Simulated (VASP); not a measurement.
An input for Quantum ESPRESSO's pw.x (written as the equivalent of a VASP run, and not itself run):

```
&CONTROL
  calculation = 'scf'
  pseudo_dir = './pseudo'
  outdir = './out'
  tprnfor = .true.
  tstress = .true.
/
&SYSTEM
  ibrav = 0
  nat = 4
  ntyp = 2
  ecutwfc = 78
  occupations = 'smearing'
  smearing = 'methfessel-paxton'
  degauss = 0.00735
  input_dft = 'pbe'
/
&ELECTRONS
  conv_thr = 7.3e-09
  electron_maxstep = 100
/
ATOMIC_SPECIES
  Sc 44.956 Sc.upf
  Al 26.982 Al.upf
CELL_PARAMETERS angstrom
     4.1063578    0.0000000   -0.0000000
     0.0000000    4.1063578   -0.0000000
    -0.0000000    0.0000000    4.1063578
ATOMIC_POSITIONS crystal
  Sc   0.0000000  0.0000000  0.0000000
  Al   0.0000000  0.5000000  0.5000000
  Al   0.5000000  0.0000000  0.5121762
  Al   0.5000000  0.5000000  0.0000000
K_POINTS automatic
  8 8 8 0 0 0
```

Task: Write the VASP files for the same calculation (PBE).

Result: One answer among several that fit: 
POSCAR:
```
Al3Sc
1
    4.1063577756     0.0000000000    -0.0000000000
    0.0000000000     4.1063577756    -0.0000000000
   -0.0000000000     0.0000000000     4.1063577756
Sc Al
1 3
Direct
  0.0000000000   0.0000000000   0.0000000000
  0.0000000000   0.5000000000   0.5000000000
  0.5000000000   0.0000000000   0.5121762405
  0.5000000000   0.5000000000   0.0000000000
```

**KPOINTS**
```
Regular mesh
0
Gamma
8 8 8
```

**INCAR**
```
! general
SYSTEM  = Al3Sc
PREC    = Accurate
ENCUT   = 480   ! plane-wave cut-off (eV)
LREAL   = F
LASPH   = T   ! aspherical one-centre terms

! electronic loop
EDIFF   = 1E-7
NELM    = 100   ! most electronic steps
ALGO    = Normal   ! blocked Davidson
LMAXMIX = 4

! smearing
ISMEAR  = 1
SIGMA   = 0.1   ! width (eV)

! functional
GGA     = PE   ! PBE

! ions
ISIF    = 2   ! forces and stress, cell fixed

! output
LWAVE   = F
LCHARG  = F
```

POTCAR, in this order: Sc_sv Al (PBE.64 set). Program: vasp_std.

What does not carry over: the potentials are each code's own (VASP's PAW set, PseudoDojo norm-conserving files in pw.x), so ENCUT and ecutwfc are chosen apart and not converted; conv_thr bounds pw.x's estimated SCF error, while EDIFF bounds the energy change between steps.

The compound is Al3Sc in the L1_2 structure. This cell was strained or had an atom moved on purpose.
